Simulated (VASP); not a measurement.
Computed with r2SCAN meta-GGA, VASP's PBE PAW potentials (set 64) (plane waves; VASP).

A VASP calculation is set up with these files.

POSCAR:
```
SnS
1
    2.0517054459    -5.7416517092    -0.0000000000
    2.0517054459     5.7416517092     0.0000000000
    0.0000000000     0.0000000000     4.0959080096
Sn S
2 2
Direct
  0.8747731502   0.1252268498   0.7500000000
  0.1252268498   0.8747731502   0.2500000000
  0.6514063981   0.3485936019   0.7500000000
  0.3485936019   0.6514063981   0.2500000000
```

KPOINTS:
```
kpoints
0
G
 5 5 5
```

### INCAR
```
ENCUT  =  400   ! plane-wave cut-off (eV)
IBRION  =  2   ! conjugate gradients
LCHARG  =  .FALSE.
LREAL  =  .FALSE.
EDIFF  =  1E-6   ! SCF stop (eV)
LMAXMIX  =  4
ISIF  =  3   ! ions, shape and volume
NELM  =  100   ! most electronic steps
PREC  =  Accurate
LWAVE  =  .FALSE.
NSW  =  60   ! most ionic steps
METAGGA  =  R2SCAN
LASPH  =  .TRUE.
ISMEAR  =  0
EDIFFG  =  -0.02   ! ionic stop
LMIXTAU  =  .TRUE.
ALGO  =  Normal
SIGMA  =  0.05
SYSTEM  =  SnS
```

POTCAR, in this order: Sn_d S (PBE.64 set). Program: vasp_std.

### Question
What will the output report for the number of irreducible k-points (NKPTS), number of bands (NBANDS), largest plane-wave count, number of space-group operations, FFT grid (NGX, NGY, NGZ)?

### Answer

The number of irreducible k-points (NKPTS) is 27, the number of bands (NBANDS) is 24 and the largest plane-wave count comes out as 1771. The number of space-group operations comes out as 8 and the FFT grid (NGX, NGY, NGZ) is 40 × 40 × 28.

The structure comes from a computed database's SnS entry (Cmcm); how it stands against other phases isn't given here. This run relaxes it. Symmetry was kept, so distortions that lower it aren't found. The start is the result of an earlier pass.
